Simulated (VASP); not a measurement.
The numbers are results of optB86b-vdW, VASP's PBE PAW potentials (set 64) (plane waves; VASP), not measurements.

VASP input:

**KPOINTS**
```
K-points
0
Gamma
 7 7 7
```

INCAR:
```
SYSTEM = Ag2O
NELM = 100   ! most electronic steps
LWAVE = .FALSE.
AGGAC = 0.0
LUSE_VDW = .TRUE.
LASPH = .TRUE.   ! aspherical one-centre terms
GGA = MK
PARAM1 = 0.1234
PARAM2 = 1.0
ENCUT = 520   ! plane-wave cut-off (eV)
ISMEAR = 1
SIGMA = 0.1   ! width (eV)
LMAXMIX = 4   ! l cut-off of mixed one-centre charges
EDIFF = 1E-7
PREC = Accurate
LREAL = .FALSE.
ALGO = Normal
ISIF = 2   ! forces and stress, cell fixed
LCHARG = .FALSE.
```

File POSCAR:
```
Ag2O
1
    4.6529163247     0.0000000000     0.0000000000
    0.0000000000     4.6529163247     0.0000000000
    0.0000000000     0.0000000000     4.6529163247
Ag O
4 2
Direct
  0.7500000000   0.2500000000   0.7500000000
  0.2500000000   0.7500000000   0.7500000000
  0.7500000000   0.7500000000   0.2500000000
  0.2500000000   0.2500000000   0.2500000000
  0.0000000000   0.0000000000   0.0000000000
  0.5000000000   0.5000000000   0.5000000000
```

POTCAR, in this order: Ag O (PBE.64 set). Program: vasp_std.

Q: What will the output report for the number of irreducible k-points (NKPTS), largest plane-wave count, number of space-group operations, FFT grid (NGX, NGY, NGZ)?

A: 
```json
{
  "number of irreducible k-points (NKPTS)": "20",
  "largest_plane_wave_count": "2729",
  "number_of_space_group_operations": "48",
  "FFT grid (NGX, NGY, NGZ)": "36 × 36 × 36"
}
```

The compound is Ag2O in the cuprite structure. This cell is one point of a volume scan, at 0.94 of the reference volume.
